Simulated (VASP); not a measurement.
A run of VASP 6.6.1 is set up as follows.

The input INCAR:

```
PREC     = Accurate       # precision mode
ENCUT    = 520            # plane-wave cutoff, eV
EDIFF    = 1E-6           # SCF threshold, eV
ISMEAR   = 0              # smearing method
SIGMA    = 0.1            # smearing width, eV
LREAL    = F              # projectors in reciprocal space
LASPH    = T              # aspherical terms in the spheres
NELM     = 100            # most SCF steps
ALGO     = Normal         # electronic algorithm
ISIF     = 2              # what is computed and relaxed
LWAVE    = F              # write WAVECAR
LCHARG   = F              # write CHGCAR
LDIPOL   = T            
IDIPOL   = 3            
DIPOL    = 0.5 0.5 0.276
GGA      = PE             # functional
NBANDS   = 12             # bands
```

File KPOINTS:

```
Automatic mesh
0
Gamma
  18 18 1
```

Contents of POSCAR:

```
SiB2
1.0
    2.9512539562      0.0000000000      0.0000000000
   -1.4756269781      2.5558608991      0.0000000000
    0.0000000000      0.0000000000     26.8503959036
Si B
1 2
Direct
    0.0000000000      0.0000000000      0.3131564903
    0.3333333333      0.6666666667      0.2569293951
    0.6666666667      0.3333333333      0.2569293951
```

Potentials or basis: VASP PAW PBE potentials, release 64 (Si, B).

The run is started by

```sh
$ cat potpaw_PBE.64/Si/POTCAR potpaw_PBE.64/B/POTCAR > POTCAR
$ mpirun -np 1 vasp_std > vasp.out
```

Problem. What does it give for the largest force?

Solution. 0.020 eV/Å.

Problem. Predict the band gap on the k mesh.

Solution. None (metal or under the smearing width).

Forces in eV/Å, atoms in the order of the input:
```
Si   0.000  0.000 -0.020
B    0.000  0.000  0.010
B    0.000  0.000  0.010
```

Timing: the PBE single point behind this (3 atoms in its input) took 2 min of wall time on one MPI rank of Intel Xeon Platinum 8488C (Sapphire Rapids). The host was shared, so the time is rough.
